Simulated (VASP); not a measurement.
# Gap, carriers and strain in Hg2Ge

Wanted: where the band edges of Hg2Ge lie, how heavy the carriers are and how strain moves the gap. The cell is generated by rule, not measured, and may not be a known phase.

Program: VASP 6.6.1. Level of theory: LDA; plane waves and PAW (Ge_d, Hg), in the first sound run; inputs show where later runs differ. Results are calculated unless marked as measured.

The structure was built from a prototype and need not be the compound's stable phase.

**1. The structure**

Symmetry: Fm-3m, No. 225, cubic system. Conventional cell: a = 6.066 Å, b = 6.066 Å, c = 6.066 Å, α = 90.00°, β = 90.00°, γ = 90.00°. Nearest to Ge lie 8 Hg at 2.63 Å. Nearest to Hg lie 4 Ge at 2.63 Å. Farther neighbours are not listed.

Structure file:

```
Ge Hg
1.0
     0.00000    3.03282    3.03282
     3.03282    0.00000    3.03282
     3.03282    3.03282    0.00000
Ge Hg
1 2
Direct
  0.00000 0.00000 0.00000
  0.25000 0.25000 0.25000
  0.75000 0.75000 0.75000
```

**2. Relaxation of the atoms**

The cell is kept as given; the atoms are relaxed first, so that no residual force shifts the band edges.

File INCAR:

```
SYSTEM = Hg2Ge
PREC = Accurate
ENCUT = 410
EDIFF = 1E-06
NELM = 100
ISMEAR = 0
SIGMA = 0.02
LREAL = .FALSE.
ALGO = Normal
GGA = CA
NBANDS = 25
LORBIT = 11
LWAVE = .FALSE.
LCHARG = .FALSE.
KPAR = 4
IBRION = 2
NSW = 40
ISIF = 2
EDIFFG = -0.005
```

File POSCAR:

```
Hg2Ge
1.0
    0.0000000000      3.0328200000      3.0328200000
    3.0328200000      0.0000000000      3.0328200000
    3.0328200000      3.0328200000      0.0000000000
Ge Hg
1 2
Direct
    0.0000000000      0.0000000000      0.0000000000
    0.2500000000      0.2500000000      0.2500000000
    0.7500000000      0.7500000000      0.7500000000
```

File KPOINTS:

```
Automatic mesh
0
Gamma
8 8 8
0 0 0
```

The projector-augmented-wave data sets are Ge_d and Hg (LDA family, release 64).

On the command line:

```bash
$ mpirun -np 4 vasp_std
```

Log:

```text
[banner, memory and clock lines left out]
running    4 mpi-ranks, on    1 nodes
 distrk:  each k-point on    1 cores,    4 groups
 distr:  one band on    1 cores,    1 groups

 POSCAR found type information on POSCAR GeHg
 POSCAR found :  2 types and       3 ions
 LDA part: xc-table for (Slater(with rela. corr.)+CA(PZ))
 , standard interpolation
 POSCAR, INCAR and KPOINTS ok, starting setup
 FFT: planning ... GRIDC
 FFT: planning ... GRID_SOFT
 FFT: planning ... GRID
 WAVECAR not read
 entering main loop
       N       E                     dE             d eps       ncg     rms          rms(c)
DAV:   1     0.295578292616E+03    0.29558E+03   -0.16970E+04  1765   0.277E+03
DAV:   2     0.204745435464E+02   -0.27510E+03   -0.26623E+03  1450   0.596E+02
DAV:   3    -0.581125953781E+01   -0.26286E+02   -0.26104E+02  1713   0.134E+02
DAV:   4    -0.639872996842E+01   -0.58747E+00   -0.58711E+00  1637   0.190E+01
DAV:   5    -0.640588712517E+01   -0.71572E-02   -0.71567E-02  1684   0.231E+00    0.136E+01
DAV:   6    -0.589892462907E+01    0.50696E+00   -0.10691E+00  1742   0.120E+01    0.938E+00
DAV:   7    -0.585395697519E+01    0.44968E-01   -0.19005E-01  1510   0.308E+00    0.357E+00
DAV:   8    -0.584719539106E+01    0.67616E-02   -0.28841E-02  1710   0.222E+00    0.285E-01
DAV:   9    -0.584685667688E+01    0.33871E-03   -0.18752E-03  1821   0.668E-01    0.107E-01
DAV:  10    -0.584681379716E+01    0.42880E-04   -0.87366E-05  1604   0.864E-02    0.322E-02
DAV:  11    -0.584680997446E+01    0.38227E-05   -0.58895E-05  1805   0.904E-02    0.135E-02
DAV:  12    -0.584680862155E+01    0.13529E-05   -0.71258E-06  1673   0.312E-02    0.314E-03
DAV:  13    -0.584680862009E+01    0.14570E-08   -0.29223E-07   819   0.536E-03
   1 F= -.58468086E+01 E0= -.58467407E+01  d E =-.584681E+01
 curvature:   0.00 expect dE= 0.000E+00 dE for cont linesearch  0.000E+00
 trial: gam= 0.00000 g(F)=  0.807E-49 g(S)=  0.000E+00 ort = 0.000E+00 (trialstep = 0.100E+01)
 search vector abs. value=  0.100E-09
 reached required accuracy - stopping structural energy minimisation
```

Wall time 7 s (4 MPI ranks of Intel Xeon Platinum 8259CL at 2.50GHz (Skylake/Cascade Lake), shared host); peak memory 0.58 GiB.

The logs omit lines about the potential files and the build; timing stands in the text.

From OUTCAR (step 2):

```text
ion  position               nearest neighbor table
   1  0.000  0.000  0.000-   3 2.63   3 2.63   3 2.63   2 2.63   2 2.63   2 2.63   3 2.63   2 2.63

  LATTYP: Found a face centered cubic cell.
 ALAT       =     6.0656400000

 Subroutine GETGRP returns: Found 48 space group operations
 (whereof 48 operations were pure point group operations)

The static configuration has the point symmetry O_h .

 Found     29 irreducible k-points:

   k-points           NKPTS =     29   k-points in BZ     NKDIM =     29   number of bands    NBANDS=     25

   dimension x,y,z NGX =    28 NGY =   28 NGZ =   28
   dimension x,y,z NGXF=    56 NGYF=   56 NGZF=   56

   ENCUT  =  410.0 eV  30.13 Ry    5.49 a.u.   7.08  7.08  7.08*2*pi/ulx,y,z

   NELECT =      38.0000    total number of electrons

 k-points in reciprocal lattice and weights: Automatic mesh
   0.00000000  0.00000000  0.00000000       0.002
   0.12500000  0.00000000  0.00000000       0.016
   0.25000000  0.00000000  0.00000000       0.016
   0.37500000  0.00000000  0.00000000       0.016
   0.50000000  0.00000000  0.00000000       0.008
   0.12500000  0.12500000  0.00000000       0.012
   0.25000000  0.12500000  0.00000000       0.047
   0.37500000  0.12500000  0.00000000       0.047
   0.50000000  0.12500000  0.00000000       0.047
[...]
-0.37500000  0.50000000  0.12500000       0.023
  -0.25000000  0.50000000  0.25000000       0.012

 average (electrostatic) potential at core
       1 -74.8573       2 -39.0414       3 -39.0414

 E-fermi :   5.8909

 k-point     1 :       0.0000    0.0000    0.0000
  band No.  band energies     occupation
    ...
     13      -1.5539      2.00000
     14      -1.5539      2.00000
     15      -0.7969      2.00000
     16      -0.7969      2.00000
     17       5.2056      2.00000
     18       7.5767      0.00000
     19       7.5767      0.00000
     20       7.5767      0.00000
     21       7.7502      0.00000
     22       7.7502      0.00000
    ...

 k-point     2 :       0.1250    0.0000    0.0000
  band No.  band energies     occupation
    ...
     14      -1.6132      2.00000
     15      -0.9493      2.00000
     16      -0.9493      2.00000
     17       4.4041      2.00000
     18       5.6101      2.00000
     19       6.8795      0.00000
     20       6.8795      0.00000
     21       8.3223      0.00000
     22       8.5933      0.00000
     23       8.5933      0.00000
    ...

 k-point     3 :       0.2500    0.0000    0.0000
  band No.  band energies     occupation
    ...
     14      -1.7885      2.00000
     15      -1.3476      2.00000
     16      -1.3476      2.00000
     17       2.0318      2.00000
     18       5.1026      2.00000
     19       6.3519      0.00000
     20       6.3519      0.00000
     21       9.3044      0.00000
     22       9.3044      0.00000
     23       9.7291      0.00000
    ...

  Total        8.2263225      8.2263225      8.2263225      0.0000000      0.0000000     -0.0000000
  in kB      236.2361817    236.2361817    236.2361817      0.0000000      0.0000000     -0.0000000
  external PRESSURE =     236.2361817 kB  Pullay stress =       0.0000000 kB

  energy-cutoff  :      410.00
  volume of cell :       55.79
      direct lattice vectors                 reciprocal lattice vectors
     0.000000000  3.032820000  3.032820000    -0.164863065  0.164863065  0.164863065
     3.032820000  0.000000000  3.032820000     0.164863065 -0.164863065  0.164863065
     3.032820000  3.032820000  0.000000000     0.164863065  0.164863065 -0.164863065

 POSITION                                       TOTAL-FORCE (eV/Angst)
 -----------------------------------------------------------------------------------
      0.00000      0.00000      0.00000        -0.000000      0.000000     -0.000000
      1.51641      1.51641      1.51641         0.000000      0.000000     -0.000000
      4.54923      4.54923      4.54923        -0.000000     -0.000000      0.000000
 -----------------------------------------------------------------------------------
    total drift:                                0.000000     -0.000000      0.000000

  FREE ENERGIE OF THE ION-ELECTRON SYSTEM (eV)
  ---------------------------------------------------
  free  energy   TOTEN  =        -5.8468086201 eV

  energy  without entropy=       -5.8466728377  energy(sigma->0) =       -5.84674073

 reached required accuracy - stopping structural energy minimisation

 total charge
# of ion       s       p       d       tot
------------------------------------------
    1        1.209   1.204  10.079  12.492
    2        0.881   0.523   9.325  10.729
    3        0.881   0.523   9.325  10.729
--------------------------------------------------
tot          2.971   2.251  28.728  33.950

[... 3 further parts left out ...]
```

The run keeps the 48 symmetry operations of its start, so it cannot find a distortion of lower symmetry.

The forces vanish from the start, and no atom moves.

This step gave:

```
SCF cycles              : 13
electrons               : 38
bands                   : 25
irreducible k-points    : 29
symmetry operations     : 48
free energy (TOTEN)     : -5.847 eV
energy at zero smearing : -5.847 eV
Fermi energy            : 5.891 eV
pressure                : 23.62 GPa
metallic                : yes
```

**3. Bands on a dense mesh**

A dense even mesh and a path are solved together, since either alone can miss a band edge.

INCAR, as its differences from that of step 2:

```diff
@@ -10,3 +10,3 @@
 GGA = CA
-NBANDS = 25
+NBANDS = 32
 LORBIT = 11
@@ -15,5 +15,2 @@
 KPAR = 4
-IBRION = 2
-NSW = 40
 ISIF = 2
-EDIFFG = -0.005
```

POSCAR is that of step 2.

File KPOINTS:

```
Automatic mesh
0
Gamma
12 12 12
0 0 0
```

File KPOINTS_OPT:

```
Line mode
24
Line-mode
Reciprocal
  0.00000000   0.00000000   0.00000000 GAMMA
  0.50000000   0.00000000   0.50000000 X

  0.50000000   0.00000000   0.50000000 X
  0.50000000   0.25000000   0.75000000 W

  0.50000000   0.25000000   0.75000000 W
  0.37500000   0.37500000   0.75000000 K

  0.37500000   0.37500000   0.75000000 K
  0.00000000   0.00000000   0.00000000 GAMMA

  0.00000000   0.00000000   0.00000000 GAMMA
  0.50000000   0.50000000   0.50000000 L

  0.50000000   0.50000000   0.50000000 L
  0.62500000   0.25000000   0.62500000 U

  0.62500000   0.25000000   0.62500000 U
  0.50000000   0.25000000   0.75000000 W

  0.50000000   0.25000000   0.75000000 W
  0.50000000   0.50000000   0.50000000 L

  0.50000000   0.50000000   0.50000000 L
  0.37500000   0.37500000   0.75000000 K

  0.62500000   0.25000000   0.62500000 U
  0.50000000   0.00000000   0.50000000 X
```

On the command line:

```bash
$ mpirun -np 4 vasp_std
```

Log:

```text
[... set-up lines as in an earlier step ...]
 entering main loop
       N       E                     dE             d eps       ncg     rms          rms(c)
DAV:   1     0.308114460069E+03    0.30811E+03   -0.15874E+04  5960   0.219E+03
DAV:   2     0.250894795811E+02   -0.28302E+03   -0.26770E+03  4712   0.548E+02
DAV:   3    -0.561728546849E+01   -0.30707E+02   -0.30462E+02  5424   0.113E+02
DAV:   4    -0.640684559799E+01   -0.78956E+00   -0.78940E+00  5040   0.182E+01
DAV:   5    -0.641551716409E+01   -0.86716E-02   -0.86715E-02  5472   0.205E+00    0.136E+01
DAV:   6    -0.590796701822E+01    0.50755E+00   -0.71937E-01  5752   0.933E+00    0.951E+00
DAV:   7    -0.585858278473E+01    0.49384E-01   -0.14302E-01  5152   0.243E+00    0.356E+00
DAV:   8    -0.585218731309E+01    0.63955E-02   -0.24651E-02  5456   0.166E+00    0.251E-01
DAV:   9    -0.585193470404E+01    0.25261E-03   -0.94772E-04  5880   0.398E-01    0.875E-02
DAV:  10    -0.585189960375E+01    0.35100E-04   -0.73535E-05  5056   0.606E-02    0.283E-02
DAV:  11    -0.585189777703E+01    0.18267E-05   -0.31142E-05  5824   0.609E-02    0.180E-02
DAV:  12    -0.585189651978E+01    0.12573E-05   -0.43187E-06  5272   0.250E-02    0.216E-03
DAV:  13    -0.585189652840E+01   -0.86175E-08   -0.18973E-07  2688   0.274E-03
   1 F= -.58518965E+01 E0= -.58518163E+01  d E =-.160370E-03
 Start KPOINTS_OPT (optional k-point list driver)
k-point batch [1-72\240]
       N       E                     dE             ncg
DAV:   1     0.516873441832E+04   -0.63754E+05     5944
DAV:   2    -0.151109407915E+05   -0.20280E+05     4728
DAV:   3    -0.173265941220E+05   -0.22157E+04     5424
DAV:   4    -0.173833630360E+05   -0.56769E+02     5000
DAV:   5    -0.173839977351E+05   -0.63470E+00     5376
DAV:   6    -0.173840094758E+05   -0.11741E-01     5040
DAV:   7    -0.173840097778E+05   -0.30206E-03     5440
DAV:   8    -0.173840097865E+05   -0.87186E-05     4088
DAV:   9    -0.173840097869E+05   -0.35337E-06     3328
[...]
k-point batch [217-240\240]
       N       E                     dE             ncg
DAV:   1     0.527517176781E+05   -0.25687E+05     1936
DAV:   2     0.459189614155E+05   -0.68328E+04     1544
DAV:   3     0.451621858612E+05   -0.75678E+03     1808
DAV:   4     0.451418075098E+05   -0.20378E+02     1712
DAV:   5     0.451415765940E+05   -0.23092E+00     1816
DAV:   6     0.451415722638E+05   -0.43302E-02     1728
DAV:   7     0.451415721497E+05   -0.11409E-03     1816
DAV:   8     0.451415721463E+05   -0.34562E-05     1464
DAV:   9     0.451415721461E+05   -0.14150E-06     1232
```

Elapsed: 49 s, on 4 MPI ranks; peak memory 0.94 GiB; 3.2 min of CPU time.

Parts of OUTCAR (step 3):

```text
The static configuration has the point symmetry O_h .

 Found     72 irreducible k-points:

   k-points           NKPTS =     72   k-points in BZ     NKDIM =     72   number of bands    NBANDS=     32

   NELECT =      38.0000    total number of electrons

 E-fermi :   5.8842

 k-point     1 :       0.0000    0.0000    0.0000
  band No.  band energies     occupation
    ...
     13      -1.5595      2.00000
     14      -1.5595      2.00000
     15      -0.8034      2.00000
     16      -0.8034      2.00000
     17       5.2138      2.00000
     18       7.5856      0.00000
     19       7.5856      0.00000
     20       7.5856      0.00000
     21       7.7493      0.00000
     22       7.7493      0.00000
    ...

 k-point     2 :       0.0833    0.0000    0.0000
  band No.  band energies     occupation
    ...
     13      -1.5859      2.00000
     14      -1.5859      2.00000
     15      -0.8725      2.00000
     16      -0.8725      2.00000
     17       4.9299      2.00000
     18       6.1076      0.00000
     19       7.1160      0.00000
     20       7.1160      0.00000
     21       8.0294      0.00000
     22       8.2894      0.00000
    ...

  Total        8.1518838      8.1518838      8.1518838     -0.0000000     -0.0000000      0.0000000
  in kB      234.0985172    234.0985172    234.0985172     -0.0000000     -0.0000000      0.0000000
  external PRESSURE =     234.0985172 kB  Pullay stress =       0.0000000 kB

 POSITION                                       TOTAL-FORCE (eV/Angst)
 -----------------------------------------------------------------------------------
      0.00000      0.00000      0.00000        -0.000000     -0.000000     -0.000000
      1.51641      1.51641      1.51641         0.000000     -0.000000      0.000000
      4.54923      4.54923      4.54923        -0.000000      0.000000     -0.000000
 -----------------------------------------------------------------------------------
    total drift:                                0.000000     -0.000000      0.000000

  FREE ENERGIE OF THE ION-ELECTRON SYSTEM (eV)
  ---------------------------------------------------
  free  energy   TOTEN  =        -5.8518965284 eV

  energy  without entropy=       -5.8517361586  energy(sigma->0) =       -5.85181634

 total charge
# of ion       s       p       d       tot
------------------------------------------
    1        1.207   1.212  10.077  12.496
    2        0.874   0.526   9.326  10.726
    3        0.874   0.526   9.326  10.726
--------------------------------------------------
tot          2.954   2.265  28.730  33.949

[... 6 parts as in an earlier step ...]

[... 6 further parts left out ...]
```

Numbers from this step:

```yaml
bands: 32
irreducible_k_points: 72
free_energy_toten: -5.852 eV
energy_at_zero_smearing: -5.852 eV
fermi_energy: 5.884 eV
pressure: 23.41 GPa
```

Electronic bands along the path, in eV, zero at the Fermi level; # counts the bands kept:

| point | #10 | #11 | #12 | #13 | #14 | #15 | #16 | #17 |
| --- | --- | --- | --- | --- | --- | --- | --- | --- |
| Γ | -6.69 | -0.67 | 1.70 | 1.70 | 1.70 | 1.86 | 1.86 | 1.86 |
| 0.52 of the way | -6.71 | -2.81 | -1.70 | -1.70 | -1.13 | 2.15 | 5.58 | 5.58 |
| X | -6.73 | -5.37 | -3.40 | -3.40 | -1.67 | 1.59 | 7.90 | 9.65 |
| 0.52 of the way | -6.81 | -5.30 | -4.48 | -3.94 | 0.38 | 2.55 | 6.05 | 7.10 |
| W | -6.33 | -5.07 | -5.07 | -4.46 | 3.21 | 3.21 | 4.18 | 5.00 |
| 0.48 of the way | -6.48 | -5.48 | -5.18 | -3.48 | 1.36 | 3.96 | 4.69 | 5.90 |
| K | -6.61 | -5.82 | -5.22 | -2.35 | -0.04 | 3.86 | 5.71 | 7.28 |
| 0.48 of the way | -7.32 | -3.62 | -3.41 | 0.34 | 0.86 | 2.94 | 4.15 | 4.35 |
| Γ | -6.69 | -0.67 | 1.70 | 1.70 | 1.70 | 1.86 | 1.86 | 1.86 |
| 0.48 of the way | -7.20 | -3.64 | -0.75 | 0.51 | 0.51 | 3.38 | 3.38 | 3.70 |
| L | -7.78 | -7.30 | -1.06 | 0.08 | 0.08 | 3.61 | 3.61 | 4.57 |
| 0.48 of the way | -7.22 | -6.96 | -3.01 | -0.98 | 0.64 | 3.29 | 5.10 | 6.38 |
| U | -6.61 | -5.82 | -5.22 | -2.35 | -0.04 | 3.86 | 5.71 | 7.28 |
| 0.48 of the way | -6.50 | -5.53 | -5.19 | -3.35 | 1.19 | 3.94 | 4.82 | 6.02 |
| W | -6.33 | -5.07 | -5.07 | -4.46 | 3.21 | 3.21 | 4.18 | 5.00 |
| 0.48 of the way | -6.91 | -6.76 | -3.50 | -1.98 | 1.64 | 2.75 | 6.02 | 6.17 |
| L | -7.78 | -7.30 | -1.06 | 0.08 | 0.08 | 3.61 | 3.61 | 4.57 |
| 0.52 of the way | -7.17 | -6.88 | -3.24 | -1.12 | 0.58 | 3.46 | 5.31 | 6.19 |
| K | -6.61 | -5.82 | -5.22 | -2.35 | -0.04 | 3.86 | 5.71 | 7.28 |
| jump to U | -6.61 | -5.82 | -5.22 | -2.35 | -0.04 | 3.86 | 5.71 | 7.28 |
| 0.52 of the way | -6.93 | -5.34 | -4.46 | -3.12 | -0.82 | 2.08 | 7.10 | 8.56 |
| X | -6.73 | -5.37 | -3.40 | -3.40 | -1.67 | 1.59 | 7.90 | 9.65 |

Of the projections kept (Ge, Hg), the largest for each band there; the rest of the weight can lie on other orbitals:

| point | #10 | #11 | #12 | #13 | #14 | #15 | #16 | #17 |
| --- | --- | --- | --- | --- | --- | --- | --- | --- |
| Γ | Hg 1.00 | Ge 0.69 | Ge 0.62 | Ge 0.62 | Ge 0.62 | Hg 0.84 | Hg 0.84 | Hg 0.84 |
| X | Hg 1.00 | Hg 0.92 | Hg 0.57 | Hg 0.57 | Hg 0.94 | Hg 0.63 | Ge 0.73 | Ge 1.00 |
| W | Hg 0.78 | Hg 0.89 | Hg 0.89 | Hg 0.57 | Hg 0.67 | Hg 0.67 | Hg 0.62 | Ge 0.56 |
| K | Hg 0.83 | Hg 0.71 | Hg 0.91 | Hg 0.59 | Hg 0.80 | Hg 0.61 | Ge 0.52 | Ge 0.50 |
| Γ | Hg 1.00 | Ge 0.69 | Ge 0.62 | Ge 0.62 | Ge 0.62 | Hg 0.84 | Hg 0.84 | Hg 0.84 |
| L | Hg 0.88 | Hg 0.95 | Hg 0.62 | Hg 0.51 | Hg 0.51 | Hg 0.84 | Hg 0.84 | Hg 0.99 |

At 23.4 GPa the cell is away from the equilibrium volume of this level: left free, it would expand.

(Part 1 of 3 ends here.)

[Lines on the potential files, build, host, timing and source positions are cut from VASP's logs without a mark.]

[Logs are printed without paths, hosts, clocks, repeated set-up lines and the standing remarks that a program may print on its own settings, such as how far it seeks lower states.]

[Hosts, paths, dates, database ids (printed as entryN), source tags and the programs' standing remarks are cut or masked in the printed files.]

[In band tables of VASP the shares of atoms and orbitals are scaled to a sum of 1 inside the atoms' spheres.]
